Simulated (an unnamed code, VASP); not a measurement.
**Rh (Rh wire along [100], 16 atoms a period): VASP beside the unnamed code**

Aim: how closely do two programs agree when they are given the same cell, functional and k mesh? Of the first pair: The structure shown is the start of the unnamed-code relaxation below; VASP solves that cell, so the two are compared at the walk's first step.

Calculated with the unnamed code; plane waves, with VASP 6.6.1 beside it; PBE.

**1. Starting point**

The cell holds 16 atoms: 16 Rh. Its edges and angles: a = 12.545 Å, b = 12.545 Å, c = 3.830 Å, α = 90.0°, β = 90.0°, γ = 90.0°. Vacuum lies along a and b. The structure's axis is c.

**2. The unnamed code: relaxation, PBE**

The unnamed code runs on its PAW soft_1 files.

The two programs are compared at the cell with which this relaxation starts, whose forces are those of its first step.

Contents of input.yaml:

```yaml
crystal:
  lattice:
    - [12.545, 0.0, 0.0]
    - [0.0, 12.545, 0.0]
    - [0.0, 0.0, 3.83]
  atoms:
    - { symbol: Rh, position: [0.271024312, 0.271024312, 0.0] }
    - { symbol: Rh, position: [0.271024312, 0.576325229, 0.0] }
    - { symbol: Rh, position: [0.423674771, 0.423674771, 0.0] }
    - { symbol: Rh, position: [0.423674771, 0.728975688, 0.0] }
    - { symbol: Rh, position: [0.576325229, 0.271024312, 0.0] }
    - { symbol: Rh, position: [0.576325229, 0.576325229, 0.0] }
    - { symbol: Rh, position: [0.728975688, 0.423674771, 0.0] }
    - { symbol: Rh, position: [0.728975688, 0.728975688, 0.0] }
    - { symbol: Rh, position: [0.271024312, 0.423674771, 0.5] }
    - { symbol: Rh, position: [0.271024312, 0.728975688, 0.5] }
    - { symbol: Rh, position: [0.423674771, 0.271024312, 0.5] }
    - { symbol: Rh, position: [0.423674771, 0.576325229, 0.5] }
    - { symbol: Rh, position: [0.576325229, 0.423674771, 0.5] }
    - { symbol: Rh, position: [0.576325229, 0.728975688, 0.5] }
    - { symbol: Rh, position: [0.728975688, 0.271024312, 0.5] }
    - { symbol: Rh, position: [0.728975688, 0.576325229, 0.5] }
kpoints:
  mp_grid: { grid: [1, 1, 21] }
scf:
  occupations: { method: fermi_dirac, width: 0.05 }
hamiltonian:
  xc: pbe
  pseudopotentials: { kind: paw, paw: { folder: soft_1 } }
relax:
  cell: { fix: [a, b, alpha, beta, gamma] }
  max_steps: 45
  f_tol: 0.03
```

Started as:

```console
> dft run input.yaml --threads 4 --pin off --max-ram 16384MiB --backend cpu --events-out ev --progress --plain --runs-dir out
```

Numbers of over 12 decimals in the logs are rounded to 6 here.

What it wrote:

```text
Engine: dft, x86_64-unknown-linux-gnu
Pseudopotentials: kind: paw
Pseudopotential: Rh, paw, valence charge 17, recommended cutoff 420 eV (normal), soft_1/Rh.paw
Functional definition: PBE
  parameter kappa = 0.804
  parameter beta = 0.066725
  exchange = pbe_x(kappa = kappa, mu = beta*pi^2/3)
  correlation = pbe_c(beta = beta)
Crystal: 16 atoms, lattice volume = 602.754 Å³
Basis set: ecut = 420 eV, 11853 PW (Γ), exchange–correlation on 180×180×54 points (8 copies of the dense FFT grid, shifted against one another)
Bands: 164, of which v1, the nominal top of the filled ones, is band 136 counted from 1 (135 counted from 0)
Symmetry: 16 space group operations
Space group: P42/mcm (ITA 132), of the structure as read, at distance tolerance 8.4e-5 Å
k-points: 11 of 21
Non-local potential: Rh, projectors of the file, l = 0: 3, l = 1: 2, l = 2: 2, l = 3: 1
PAW form: soft (Blöchl's): semilocal exchange-correlation on the pseudo side does not see the compensation charge
PAW one-centre angular grid: Rh, 590 points (default); XC on 64 Gauss nodes
Initial density: superposition of atomic densities (neutral atoms: chi_scale 0, normalization atom)
Initial wavefunctions: pseudopotential atomic-orbital guess
Functional: x = pbe(κ = 0.804, μ = 0.219515), c = pbe(β = 0.066725)
SCF iter   1: F=—  HF=-102435.769259 eV  |F-HF|=—  |Δ(HF+E_count)|=         —  Δρ=5.38e-2  dr2=2.60e1  ethr=3.10e-3  ⟨swp⟩=6.5  Hψ=6371  notcnv=0  defer=28
preconditioner: auto → LDOS  [metal: Δε(μ)=0.012 eV  Ē_g=4.607 eV  σ=0.050 eV  W_gap=0.06  n_scr=142 (ndim 8)  ℏωp=18.1 eV  f_vac=0.483  D(μ)=40.97/eV (n_scr^D=432)  β→1.0]
SCF iter   2: F=—  HF=-102439.024719 eV  |F-HF|=—  |Δ(HF+E_count)|=    3.26e0  Δρ=6.79e-2  dr2=3.76e1  ethr=3.10e-3  ⟨swp⟩=3.0  Hψ=4812  notcnv=0  defer=82
SCF iter   3: F=—  HF=-102428.888367 eV  |F-HF|=—  |Δ(HF+E_count)|=    1.01e1  Δρ=1.25e-2  dr2=9.00e-1  ethr=3.10e-3  ⟨swp⟩=2.8  Hψ=3839  notcnv=0  defer=79
SCF iter   4: F=—  HF=-102428.658509 eV  |F-HF|=—  |Δ(HF+E_count)|=   2.30e-1  Δρ=2.79e-3  dr2=6.42e-2  ethr=3.31e-4  ⟨swp⟩=2.5  Hψ=3633  notcnv=0  defer=84
SCF iter   5: F=—  HF=-102428.655668 eV  |F-HF|=—  |Δ(HF+E_count)|=   2.84e-3  Δρ=1.18e-3  dr2=1.34e-2  ethr=2.36e-5  ⟨swp⟩=2.0  Hψ=2723  notcnv=0  defer=84
SCF iter   6: F=—  HF=-102428.654805 eV  |F-HF|=—  |Δ(HF+E_count)|=   8.63e-4  Δρ=5.83e-4  dr2=2.28e-3  ethr=4.92e-6  ⟨swp⟩=2.0  Hψ=2631  notcnv=0  defer=84
SCF iter   7: F=—  HF=-102428.654543 eV  |F-HF|=—  |Δ(HF+E_count)|=   2.62e-4  Δρ=2.03e-4  dr2=4.08e-4  ethr=8.39e-7  ⟨swp⟩=2.0  Hψ=2507  notcnv=0  defer=84
SCF iter   8: F=—  HF=-102428.654530 eV  |F-HF|=—  |Δ(HF+E_count)|=   1.29e-5  Δρ=9.31e-5  dr2=1.11e-4  ethr=1.50e-7  ⟨swp⟩=2.0  Hψ=2480  notcnv=0  defer=84
SCF iter   9: F=—  HF=-102428.654509 eV  |F-HF|=—  |Δ(HF+E_count)|=   2.02e-5  Δρ=4.68e-5  dr2=1.90e-5  ethr=4.09e-8  ⟨swp⟩=2.0  Hψ=2519  notcnv=0  defer=84
SCF iter  10: F=—  HF=-102428.654998 eV  |F-HF|=—  |Δ(HF+E_count)|=   4.89e-4  Δρ=1.27e-5  dr2=1.77e-6  ethr=6.97e-9  ⟨swp⟩=2.0  Hψ=2615  notcnv=0  defer=84
SCF iter  11: F=—  HF=-102428.654998 eV  |F-HF|=—  |Δ(HF+E_count)|=   3.64e-8  Δρ=4.08e-6  dr2=1.15e-7  ethr=6.51e-10  ⟨swp⟩=2.2  Hψ=2401  notcnv=0  defer=84
SCF iter  12: F=-102428.654998 eV  HF=-102428.654998 eV  |F-HF|=1.45e-8  |Δ(HF+E_count)|=   3.10e-8  Δρ=1.85e-6  dr2=2.65e-8  ethr=3.68e-11  ⟨swp⟩=4.1  Hψ=5594  notcnv=0
SCF 1 converged in 12 iterations: F = -102428.654998 eV  dr2 = 2.65e-8
  greatest PAW one-centre occupation: 1.000 electrons in one spin orbital (limit 2), on the Rh atom at site 12 (counted from 0), in its partial waves of l = 0
relax step   1: F+E_penalty+E_count = -102428.65499813 eV  Δ(F+E_penalty+E_count) = +0.000e0 eV  max|allowed force component| = 8.248e-1 eV/Å  Δτ_max = 0.0000 Å  P = -5.361 GPa  Ω = 602.754 Å³  fix = [a, b, alpha, beta, gamma]  reactions: a -4.312, b -4.312 GPa  (12 SCF iters, dr2 threshold 1.00e-7 eV, accepted)
[...]
relax step   4: F+E_penalty+E_count = -102429.76716861 eV  Δ(F+E_penalty+E_count) = -1.009e-2 eV  max|allowed force component| = 7.433e-2 eV/Å  Δτ_max = 0.0093 Å  P = -0.053 GPa  Ω = 567.242 Å³  energy of the carried Pulay correction = +7.932e-3 eV  fix = [a, b, alpha, beta, gamma]  reactions: a -0.053, b -0.053 GPa  (7 SCF iters, dr2 threshold 6.99e-7 eV, accepted)
[...]
relax step   5: F+E_penalty+E_count = -102429.77087083 eV  Δ(F+E_penalty+E_count) = -3.702e-3 eV  max|allowed force component| = 8.145e-3 eV/Å  Δτ_max = 0.0106 Å  P = -0.041 GPa  Ω = 566.298 Å³  energy of the carried Pulay correction = +8.149e-3 eV  fix = [a, b, alpha, beta, gamma]  reactions: a -0.048, b -0.048 GPa  (6 SCF iters, dr2 threshold 3.45e-7 eV, accepted)
[...]
relax step   6: F+E_penalty+E_count = -102429.76106518 eV  Δ(F+E_penalty+E_count) = +9.806e-3 eV  max|allowed force component| = 8.029e-3 eV/Å  Δτ_max = 0.0000 Å  P = -0.029 GPa  Ω = 566.298 Å³  fix = [a, b, alpha, beta, gamma]  reactions: a -0.034, b -0.034 GPa  stress off target by 1.92e-2 GPa on what of the cell is left free  SCF on the basis re-selected at this cell (its energy is not comparable with the rows above)  (8 SCF iters)
basis re-selected at this cell: Δ(F+E_penalty+E_count) = +9.806e-3 eV, ΔP = +0.012 GPa vs the last step (what re-selecting the basis moved, of the pressure what is left beyond the Pulay correction that the steps carried, after the strain that the cell walked since its last selection, with what the two solves' SCF thresholds leave and, on support functions, any second-order correction that the steps lacked; it is no measure of the basis error at this ecutwfc). The dense FFT grid was sized anew with the basis: this SCF ran on 90×90×25 points, the steps before it on 90×90×27, so part of this shift can come from that change (see relax.cell in the input reference). [rest of the remark cut]
SCF converged after 8 iterations
Free energy (F): -102429.761065 eV
Harris-Foulkes:  -102429.761065 eV  (|F-HF|=4.37e-11)
Internal energy: -102429.443482 eV  (E = F + TS)
E sigma→0 (E₀):  -102429.602273 eV
Entropy (-TS):   -0.317584 eV (-19.849 meV/atom)
Fermi energy:    5.868294 eV
--- Per-component energies (eV) ---
  E_band       = -5720.860878
  E_kinetic    = 8582.955095
  E_local      = -139053.191594  (includes V_loc(G=0)·N_el)
  E_nonlocal   = 4801.277371
  E_hartree    = 64303.060518
  E_xc         = -3206.232588
  E_vxc        = -4020.118861  (∫ρ·V_xc dr)
  E_paw        = -57663.752264  (= ΣΔE_a)
  E_vpaw       = -4637.905833  (= ΣTr[D̂ρ^β])
  E_aug_tail   = 0.000930  (compensation charges beyond the density's cutoff)
  E_ewald      = 19806.439052
  E_smearing   = -0.317584  (= −TS)
  E_closure    = -0.000000  (closes the sum)
  Σ components = -102429.761065   (vs F -102429.761065, Δ=0.00e0)
--- Forces (eV/Å), atoms counted from 1 ---
  atom   1  Rh    -0.00760577    -0.00760577     0.00000000
  atom   2  Rh     0.00335820    -0.00802866     0.00000000
  atom   3  Rh    -0.00002465    -0.00002465     0.00000000
  atom   4  Rh     0.00802866    -0.00335820     0.00000000
  atom   5  Rh    -0.00802866     0.00335820     0.00000000
  atom   6  Rh     0.00002465     0.00002465     0.00000000
  atom   7  Rh    -0.00335820     0.00802866     0.00000000
  atom   8  Rh     0.00760577     0.00760577     0.00000000
  atom   9  Rh     0.00335820     0.00802866     0.00000000
  atom  10  Rh    -0.00760577     0.00760577     0.00000000
  atom  11  Rh     0.00802866     0.00335820     0.00000000
  atom  12  Rh    -0.00002465     0.00002465     0.00000000
  atom  13  Rh     0.00002465    -0.00002465     0.00000000
  atom  14  Rh    -0.00802866    -0.00335820     0.00000000
  atom  15  Rh     0.00760577    -0.00760577     0.00000000
  atom  16  Rh    -0.00335820    -0.00802866     0.00000000
  max |Σ_I F_I| component: 1.30e-18 eV/Å
--- Stress (GPa, compression-positive) ---
       -0.034290       0.000000       0.000000
        0.000000      -0.034290       0.000000
        0.000000       0.000000      -0.019191
  P = ⅓ Tr σ = -0.0293 GPa (-0.293 kbar)
--- Relaxed structure (5 steps of the walk, 5 accepted, 1 SCFs on fresh bases) ---
  F+E_penalty+E_count = -102429.76106518 eV   max|allowed force component| = 8.029e-3 eV/Å   (the final SCF, on the basis selected at the relaxed cell)
  cell:  # Å, volume = 566.2985 Å³
    - [12.545, 0.0, 0.0]
    - [0.0, 12.545, 0.0]
    - [0.0, 0.0, 3.598355]
  atoms:
    - { symbol: Rh, position: [0.274042, 0.274042, 0.0] }
    - { symbol: Rh, position: [0.271146, 0.575605, 0.0] }
    - { symbol: Rh, position: [0.421650, 0.421650, 0.0] }
    - { symbol: Rh, position: [0.424395, 0.728854, 0.0] }
    - { symbol: Rh, position: [0.575605, 0.271146, 0.0] }
    - { symbol: Rh, position: [0.578350, 0.578350, 0.0] }
    - { symbol: Rh, position: [0.728854, 0.424395, 0.0] }
    - { symbol: Rh, position: [0.725958, 0.725958, 0.0] }
    - { symbol: Rh, position: [0.271146, 0.424395, 0.5] }
    - { symbol: Rh, position: [0.274042, 0.725958, 0.5] }
    - { symbol: Rh, position: [0.424395, 0.271146, 0.5] }
    - { symbol: Rh, position: [0.421650, 0.578350, 0.5] }
    - { symbol: Rh, position: [0.578350, 0.421650, 0.5] }
    - { symbol: Rh, position: [0.575605, 0.728854, 0.5] }
    - { symbol: Rh, position: [0.725958, 0.274042, 0.5] }
    - { symbol: Rh, position: [0.728854, 0.575605, 0.5] }
```

Run time: 1.8 min. Hardware: 4 threads of Intel Xeon Platinum 8375C at 2.90GHz (Ice Lake), shared host; peak memory 2.4 GiB.

In the SCF lines HF is the Harris–Foulkes energy and dr2 the Hartree energy of the density residual, in eV; the loop may stop once dr2 is under the threshold and the program's other checks hold. Hψ counts applications of the Hamiltonian.

(Continued in part 2 of 2.)

[Lines on the potential files, build, host, timing and source positions are cut from VASP's logs without a mark.]

[Logs are printed without paths, hosts, clocks, repeated set-up lines and the standing remarks that a program may print on its own settings, such as how far it seeks lower states.]

[Hosts, paths, dates, database ids (printed as entryN), source tags and the programs' standing remarks are cut or masked in the printed files.]

[VASP runs that did not converge can be left out without a line of their own.]
